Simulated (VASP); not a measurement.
# Ca3ZrSi2O9 in VASP: electric field gradients with PBE

Aim: the electric field gradients of Ca3ZrSi2O9 with PBE.

Everything below comes from runs of VASP 6.6.1. Logs are shortened: lines on timing, memory, paths and dates and some standing lists are left out, and cuts for length are marked.

**1. The cell of the first run**

The cell holds a disordered packing, 45 atoms: a = 8.385 Å, b = 8.550 Å, c = 8.626 Å, α = 89.36°, β = 93.06°, γ = 89.88°.

**2. Electric field gradients, PBE**

Contents of INCAR:

```
PREC = Accurate
ENCUT = 520
EDIFF = 1E-8
ISMEAR = 0
SIGMA = 0.01
LREAL = Auto
LASPH = T
NELM = 100
ALGO = Normal
ISIF = 2
LWAVE = F
LCHARG = F
GGA = PE
LEFG = T
ISYM = 0
NBANDS = 184
KPAR = 2
NCORE = 2
```

Contents of KPOINTS:

```
regular mesh
0
Gamma
  2 2 2
```

Contents of POSCAR:

```
Ca3ZrSi2O9
1.0
    8.3821709400      0.0096123500     -0.2273932500
    0.0096123500      8.5495376400      0.0484679600
   -0.2273932500      0.0484679600      8.6228972900
Zr Si Ca O
3 6 9 27
Direct
    0.6435935800      0.6280094000      0.8341841200
    0.7390677200      0.4843464200      0.3993940900
    1.0093173000      0.2228933300      0.6859623400
    0.2586767000      0.5467172300      0.7253252500
    0.0620246200      0.0928430700      0.1773060700
    0.8736444400      0.8615921300      0.3554540800
    0.8729990700      0.3556471100      0.0382302500
    0.6568331600      0.9843123800      0.6246129500
    0.4486459000      0.7145089300      0.1999072300
    0.5623245200      0.0861472200      0.2589785200
    0.2894350700      0.9156285200      0.4845336900
    0.5466267700      0.2777612700      0.7387954100
   -0.0005886900      0.7753002700      0.6802468100
    0.1447563200      0.4534099500      0.3783990400
    0.7451819700      0.9765361300      0.9678428300
    0.3275191700      0.9390595700      0.9254046600
    0.0499914300      0.6929386800      0.0739740400
    0.4130348300      0.3705223100      0.0791249000
    0.9216488400      0.3247014400      0.4906700000
    0.1344884100      0.0211593400      0.6837745400
    0.5154157400      0.0794176900      0.5290896300
    0.0337249400      0.9798588900      0.3392906200
    0.9410268700      0.6864595000      0.3971966100
    0.0852223500      0.9679540600      0.0389236700
    0.7553151800      0.9018637000      0.2116021500
    0.3790722600      0.8877101200      0.2412691600
    0.2973727800      0.5881886500      0.1943358200
    0.6850135100      0.5145547100      0.6305395400
    0.5702800700      0.8557615900      0.7338754200
    0.9897560900      0.3316538300      0.8928674000
    0.9258522900      0.4775306200      0.1755958400
    0.5880302600      0.6589061600      0.3273708100
    0.4982062300      0.1313572100      0.9755719000
    0.1999947700      0.2204509100      0.2209054300
    0.7690468200      0.1078567200      0.7310384800
    0.5151375000      0.7316052000      0.0210737600
    0.5933467300      0.3398782800      0.2957156900
    0.2510740800      0.6630702400      0.5723356200
    0.2018506100      0.3732736000      0.6541491700
    0.8810887200      0.1786137800      0.1258077800
    0.7927812100      0.9068203100      0.5202244300
    0.8450544300      0.7386438000      0.8856829100
    0.6981373300      0.4124844300      0.9601188000
    0.4248712900      0.4934735000      0.8200630500
    0.1610248200      0.6447707700      0.8507214900
```

Potentials or basis: VASP PAW PBE potentials, release 64 (Zr_sv, Si, Ca_sv, O).

On the command line:

```
$ cat potpaw_PBE.64/Zr_sv/POTCAR potpaw_PBE.64/Si/POTCAR potpaw_PBE.64/Ca_sv/POTCAR potpaw_PBE.64/O/POTCAR > POTCAR
$ mpirun -np 4 vasp_std > vasp.out
```

OUTCAR:

```text
PREC = Accurate
   ENCUT = 520
   EDIFF = 1E-8
   ISMEAR = 0
   LREAL = Auto
   LASPH = T
   NELM = 100
   ISIF = 2
   GGA = PE
   ISYM = 0

 ion  position               nearest neighbor table
   1  0.644  0.628  0.834-  42 1.97  28 2.06  43 2.16  44 2.17  36 2.18  29 2.20  12 3.21  15 3.30
                             4 3.39   7 3.43
   2  0.739  0.484  0.399-  37 1.93  32 2.03  28 2.09  19 2.16  23 2.42  31 2.55  14 3.43   6 3.44
                             9 3.50
   3  0.009  0.223  0.686-  19 1.99  20 2.02  30 2.04  39 2.09  35 2.29   4 3.48   7 3.50  14 3.53

   4  0.259  0.547  0.725-  45 1.63  44 1.64  38 1.64  39 1.67  13 2.93   1 3.39   3 3.48
   5  0.062  0.093  0.177-  34 1.62  24 1.63  22 1.72  40 1.72   7 2.95   6 2.99
   6  0.874  0.862  0.355-  25 1.58  23 1.63  41 1.66  22 1.69   5 2.99  13 3.02   2 3.44
   7  0.873  0.356  0.038-  31 1.63  30 1.65  43 1.65  40 1.68   5 2.95   1 3.43   3 3.50
   8  0.657  0.984  0.625-  21 1.62  41 1.63  29 1.64  35 1.67  12 2.87  15 3.01
   9  0.449  0.715  0.200-  32 1.63  26 1.64  27 1.67  36 1.67  18 3.14  16 3.16   2 3.50
  10  0.562  0.086  0.259-  37 2.21  26 2.29  25 2.31  21 2.38  33 2.50  18 3.10  15 3.16
  11  0.289  0.916  0.485-  26 2.28  38 2.31  21 2.38  20 2.39  22 2.48
  12  0.547  0.278  0.739-  44 2.24  35 2.37  33 2.44  21 2.50  43 2.53  28 2.53   8 2.87   1 3.21

  13  0.999  0.775  0.680-  45 2.23  42 2.27  20 2.39  41 2.42  38 2.54   4 2.93   6 3.02
  14  0.145  0.453  0.378-  27 2.38  19 2.41  31 2.47  34 2.48  39 2.49   2 3.43   3 3.53
  15  0.745  0.977  0.968-  25 2.19  42 2.33  35 2.34  40 2.46  33 2.46   8 3.01  10 3.16   1 3.30
[... 17 lines left out ...]
  32  0.588  0.659  0.327-   9 1.63   2 2.03
  33  0.498  0.131  0.976-  16 2.21  18 2.36  12 2.44  15 2.46  10 2.50
  34  0.200  0.220  0.221-   5 1.62  14 2.48  18 2.56
  35  0.769  0.108  0.731-   8 1.67   3 2.29  15 2.34  12 2.37
  36  0.515  0.732  0.021-   9 1.67   1 2.18  16 2.47
  37  0.593  0.340  0.296-   2 1.93  10 2.21  18 2.35
  38  0.251  0.663  0.572-   4 1.64  11 2.31  13 2.54
  39  0.202  0.373  0.654-   4 1.67   3 2.09  14 2.49
  40  0.881  0.179  0.126-   7 1.68   5 1.72  15 2.46
  41  0.793  0.907  0.520-   8 1.63   6 1.66  13 2.42
  42  0.845  0.739  0.886-   1 1.97  13 2.27  17 2.33  15 2.33
  43  0.698  0.412  0.960-   7 1.65   1 2.16  12 2.53
  44  0.425  0.493  0.820-   4 1.64   1 2.17  12 2.24  18 2.47
  45  0.161  0.645  0.851-   4 1.63  17 2.23  13 2.23

IMPORTANT INFORMATION: All symmetrisations will be switched off!
NOSYMM: (Re-)initialisation of all symmetry stuff for point group C_1.

----------------------------------------------------------------------------------------

                                     Primitive cell

  volume of cell :     617.4858

  direct lattice vectors                    reciprocal lattice vectors
     8.382170940  0.009612350 -0.227393250     0.119386442 -0.000152081  0.003149178
     0.009612350  8.549537640  0.048467960    -0.000152081  0.116969310 -0.000661477
    -0.227393250  0.048467960  8.622897290     0.003149178 -0.000661477  0.116057066

  length of vectors
     8.385260268  8.549680427  8.626031214     0.119428066  0.116971280  0.116101669

  position of ions in fractional coordinates (direct lattice)
     0.643593580  0.628009400  0.834184120
     0.739067720  0.484346420  0.399394090
     0.009317300  0.222893330  0.685962340
     0.258676700  0.546717230  0.725325250
     0.062024620  0.092843070  0.177306070
     0.873644440  0.861592130  0.355454080
[... 37 lines left out ...]
     0.424871290  0.493473500  0.820063050
     0.161024820  0.644770770  0.850721490

  ion indices of the primitive-cell ions
   primitive index   ion index
                 1           1
                 2           2
                 3           3
                 4           4
                 5           5
                 6           6
[... 37 lines left out ...]
                44          44
                45          45

----------------------------------------------------------------------------------------

 KPOINTS: regular mesh

Automatic generation of k-mesh.
 Grid dimensions read from file:
 generate k-points for:    2    2    2

 Generating k-lattice:

  Cartesian coordinates                     Fractional coordinates (reciprocal lattice)
     0.059693221 -0.000076040  0.001574589     0.500000000  0.000000000 -0.000000000
    -0.000076040  0.058484655 -0.000330738     0.000000000  0.500000000  0.000000000
[... 54 lines left out ...]
   EMIN   =  10.00;   EMAX   =-10.00  energy-range for DOS
   EFERMI =   0.00;   METHOD = LEGACY
   ISMEAR =     0;   SIGMA  =   0.01  broadening in eV -4-tet -1-fermi 0-gaus
   EFERMI_NEDOS =   21; number of points for ismear=-14 and -15
   IALGO  =     38    algorithm
   IMIX   =      4    mixing-type and parameters
     AMIX     =   0.40;   BMIX     =  1.00
     AMIX_MAG =   1.60;   BMIX_MAG =  1.00
  volume/ion in A,a.u.               =      13.72        92.60
  Fermi-wavevector in a.u.,A,eV,Ry     =   1.303919  2.464050 23.132699  1.700205
  Thomas-Fermi vector in A             =   2.434889
   LORBIT       =      0    0 simple, 1 ext, 2 COOP (PROOUT), +10 PAW based schemes
   GGA     = PE    functional components
   LHFCALC =     F    Hartree Fock is set to
   AEXX    =    0.0000 exact exchange contribution
   IVDW    =     0    specifies the selected vdW correction
   LEPSILON=     F    determine dielectric tensor
   LRPA    =     F    only Hartree local field effects (RPA)
 non-spin polarized calculation
 Gauss-broadening in eV      SIGMA  =   0.01
  energy-cutoff  :      520.00
  volume of cell :      617.49
 maximum number of plane-waves:     16666
 NGX is ok and might be reduce to    64
   NGX = 31   NGY = 31   NGZ = 33

 number of electron     311.9999991 magnetization

 Free energy of the ion-electron system (eV)
  ---------------------------------------------------
  ext. energy  EPLUGINS =         0.00000000
  ---------------------------------------------------
  free energy    TOTEN  =      -344.08866630 eV

  energy without entropy =     -344.08866630  energy(sigma->0) =     -344.08866630

 E-fermi :   2.7077     XC(G=0):  -9.8338

 val. band max:        2.6002160083   @ k =   0.5000   0.5000   0.0000
 cond. band min:       6.6607539110   @ k =   0.0000   0.0000   0.0000
 fundamental gap:      4.0605379027
 Fermi energy:         2.7076988572

 k-point     1 :       0.0000    0.0000    0.0000
  band No.  band energies     occupation
      1     -45.0287      2.00000
      2     -45.0084      2.00000
      3     -44.6863      2.00000
      4     -35.7994      2.00000
      5     -35.7596      2.00000
      6     -35.6480      2.00000
[... 1357 lines left out ...]
    167       8.2249      0.00000
    168       8.2814      0.00000
 [bands above 168 left out]

------------------------ aborting loop because EDIFF is reached ----------------------------------------

  FORCE on cell =-STRESS in cart. coord.  units (eV):
  Direction    XX          YY          ZZ          XY          YZ          ZX
  --------------------------------------------------------------------------------------
  -------------------------------------------------------------------------------------
  Total        1.0313467      1.6870397      1.7693313     -0.0680364      0.1035447     -0.2215231
  in kB        2.6760133      4.3773261      4.5908462     -0.1765325      0.2686653     -0.5747813
  external PRESSURE =       3.8813952 kB  Pullay stress =       0.0000000 kB

 VOLUME and BASIS-vectors are now :
 -----------------------------------------------------------------------------
  energy-cutoff  :      520.00
  volume of cell :      617.49
      direct lattice vectors                 reciprocal lattice vectors
     8.382170940  0.009612350 -0.227393250     0.119386442 -0.000152081  0.003149178
     0.009612350  8.549537640  0.048467960    -0.000152081  0.116969310 -0.000661477
    -0.227393250  0.048467960  8.622897290     0.003149178 -0.000661477  0.116057066

 POSITION                                       TOTAL-FORCE (eV/Angst)
 -----------------------------------------------------------------------------------
      5.21106      5.41581      7.07717        -0.044357     -0.007241      0.011616
      6.10883      4.16740      3.29935         0.076994      0.037876      0.008712
     -0.07574      1.93897      5.92367         0.002035     -0.001702      0.032724
      2.00859      4.71182      6.22208         0.009884     -0.031284      0.007615
      0.48048      0.80296      1.51929        -0.036928     -0.005212      0.026835
      7.25049      7.39184      2.90814         0.016855     -0.001070      0.064261
[... 37 lines left out ...]
      3.37961      4.26280      6.99862         0.008099      0.022359      0.011660
      1.16249      5.55527      7.33032         0.006433     -0.004562      0.037370
 -----------------------------------------------------------------------------------
    total drift:                               -0.013943     -0.012672      0.007208

  FREE ENERGIE OF THE ION-ELECTRON SYSTEM (eV)
  ---------------------------------------------------
  free  energy   TOTEN  =      -344.0886663035 eV

  energy  without entropy=     -344.0886663035  energy(sigma->0) =     -344.08866630

 Electric field gradients (V/A^2)
---------------------------------------------------------------------
 ion       V_xx      V_yy      V_zz      V_xy      V_xz      V_yz
---------------------------------------------------------------------
   1     -18.765   -30.957    49.722   -88.195    15.202   -66.121
   2     -24.694   -18.094    42.788    62.361  -103.759    -6.470
   3      41.643   -30.930   -10.712    25.719    -9.706    23.907
   4      19.140    -4.873   -14.267    24.571    -8.646    -1.255
   5       9.474   -16.887     7.413   -23.168    -8.102   -32.431
   6       7.739    -2.172    -5.567    22.939   -30.030    27.356
[... 37 lines left out ...]
  44      17.658   -13.589    -4.070    -9.780    26.985   -33.007
  45     -19.515    19.264     0.251    -4.039   -16.967    41.219
---------------------------------------------------------------------

 Electric field gradients after diagonalization (V/A^2)
 (convention: |V_zz| > |V_xx| > |V_yy|)
----------------------------------------------------------------------
 ion       V_xx      V_yy      V_zz     asymmetry (V_yy - V_xx)/ V_zz
----------------------------------------------------------------------
   1     116.130     6.420  -122.550       0.895
   2    -122.477    -8.261   130.738       0.874
   3      49.908     4.405   -54.312       0.838
   4     -22.067   -13.699    35.766       0.234
   5      32.669    16.357   -49.025       0.333
   6      31.888    22.286   -54.174       0.177
[... 37 lines left out ...]
  44     -44.230    -4.392    48.622       0.819
  45     -39.140   -15.504    54.644       0.433
----------------------------------------------------------------------

           NMR quadrupolar parameters

 Cq : quadrupolar parameter    Cq=e*Q*V_zz/h
 eta: asymmetry parameters     (V_yy - V_xx)/ V_zz
 Q  : nuclear electric quadrupole moment in mb (millibarn)
----------------------------------------------------------------------
 ion       Cq(MHz)       eta       Q (mb)
----------------------------------------------------------------------
   1      -0.296       0.895       1.000
   2       0.316       0.874       1.000
   3      -0.131       0.838       1.000
   4       0.086       0.234       1.000
   5      -0.119       0.333       1.000
   6      -0.131       0.177       1.000
[... 37 lines left out ...]
  44       0.118       0.819       1.000
  45       0.132       0.433       1.000
----------------------------------------------------------------------
```

Run time: 8.8 min. Hardware: 4 MPI ranks of AMD EPYC 7R43 (Zen 3), shared host; peak memory 0.53 GiB.

Results:

| Item | Value |
| --- | --- |
| Free energy | -344.0887 eV |
| Pressure | 0.4 GPa |
| Largest force | 0.086 eV/Å |
| Band gap on the k mesh | 4.06 eV (least direct gap 4.17 eV) |
| Largest electric field gradient by atom | Zr -122.5, +130.7, -54.3; Si +35.8, -49.0, -54.2, +33.8, +23.2, +13.5; Ca -58.7, -36.0, -46.4, +41.4, +33.4, +46.0, -38.9, -28.0, -43.1; O -13.4, -14.7, +39.2, +77.0, +49.1, +49.4, -51.5, +41.5, +51.3, -19.1, +47.3, +57.5, +47.8, +52.2, -26.0, +54.3, +55.1, +53.8, -16.2, +41.8, +48.4, +82.2, +83.3, -22.3, +54.0, +48.6, +54.6 V/Å² |

Forces in eV/Å, atoms in the order of the input:
```
Zr  -0.044 -0.007  0.012
Zr   0.077  0.038  0.009
Zr   0.002 -0.002  0.033
Si   0.010 -0.031  0.008
Si  -0.037 -0.005  0.027
Si   0.017 -0.001  0.064
Si   0.000 -0.014 -0.004
Si   0.052 -0.030 -0.008
Si   0.003 -0.010 -0.007
Ca   0.000 -0.004 -0.011
Ca  -0.012  0.012  0.006
Ca  -0.009 -0.004 -0.023
Ca  -0.007  0.010 -0.038
Ca   0.012  0.003 -0.008
Ca   0.001  0.009 -0.006
Ca  -0.025 -0.031 -0.029
Ca   0.007  0.013  0.036
Ca  -0.023  0.000 -0.009
O   -0.040  0.011 -0.042
O    0.033 -0.028  0.007
O   -0.041  0.037 -0.023
O   -0.005  0.009 -0.007
O    0.011 -0.052  0.005
O   -0.011 -0.021 -0.034
O   -0.034 -0.007 -0.026
O   -0.026  0.022 -0.016
O   -0.012  0.001  0.003
O    0.005 -0.006 -0.002
O   -0.025 -0.035  0.015
O    0.010  0.010  0.006
O   -0.008  0.016  0.054
O    0.021  0.003  0.015
O    0.025  0.016 -0.001
O    0.050  0.035  0.011
O    0.037  0.020 -0.006
O    0.016 -0.011 -0.013
O   -0.027 -0.006 -0.014
O    0.013  0.015 -0.040
O    0.003 -0.017  0.000
O   -0.001 -0.005  0.013
O   -0.015  0.016 -0.016
O    0.008  0.000  0.017
O   -0.025  0.011 -0.007
O    0.008  0.022  0.012
O    0.006 -0.005  0.037
```

Electric field gradients, principal values (V/Å²):
```tsv
atom	least	middle	greatest (by size)
1 Zr	6.420	116.130	-122.550
2 Zr	-8.261	-122.477	130.738
3 Zr	4.405	49.908	-54.312
4 Si	-13.699	-22.067	35.766
5 Si	16.357	32.669	-49.025
6 Si	22.286	31.888	-54.174
7 Si	-6.107	-27.714	33.822
8 Si	-6.947	-16.219	23.166
9 Si	-0.021	-13.431	13.452
10 Ca	13.583	45.134	-58.717
11 Ca	4.072	31.921	-35.994
12 Ca	10.995	35.448	-46.442
13 Ca	-5.536	-35.822	41.358
14 Ca	-8.238	-25.175	33.413
15 Ca	-3.119	-42.927	46.046
16 Ca	7.783	31.138	-38.921
17 Ca	0.512	27.450	-27.962
18 Ca	7.532	35.579	-43.111
19 O	0.949	12.425	-13.374
20 O	5.415	9.302	-14.717
21 O	-3.862	-35.305	39.167
22 O	-15.190	-61.765	76.955
23 O	-19.313	-29.808	49.121
24 O	-15.045	-34.324	49.369
25 O	1.270	50.255	-51.525
26 O	-10.984	-30.472	41.456
27 O	-18.573	-32.743	51.316
28 O	6.779	12.328	-19.107
29 O	-20.695	-26.645	47.340
30 O	-19.331	-38.119	57.451
31 O	-4.764	-43.031	47.795
32 O	-9.786	-42.398	52.184
33 O	3.847	22.120	-25.967
34 O	-24.044	-30.257	54.301
35 O	-22.408	-32.680	55.088
36 O	-10.430	-43.328	53.758
37 O	1.668	14.560	-16.228
38 O	-14.364	-27.449	41.814
39 O	-10.774	-37.666	48.440
40 O	-13.997	-68.163	82.160
41 O	-22.252	-61.094	83.346
42 O	6.824	15.485	-22.309
43 O	-18.983	-35.055	54.038
44 O	-4.392	-44.230	48.622
45 O	-15.504	-39.140	54.644
```

Caveat: without QUAD_EFG the Cq values of the log hold for a quadrupole moment of 1 mb, not for the nuclei.
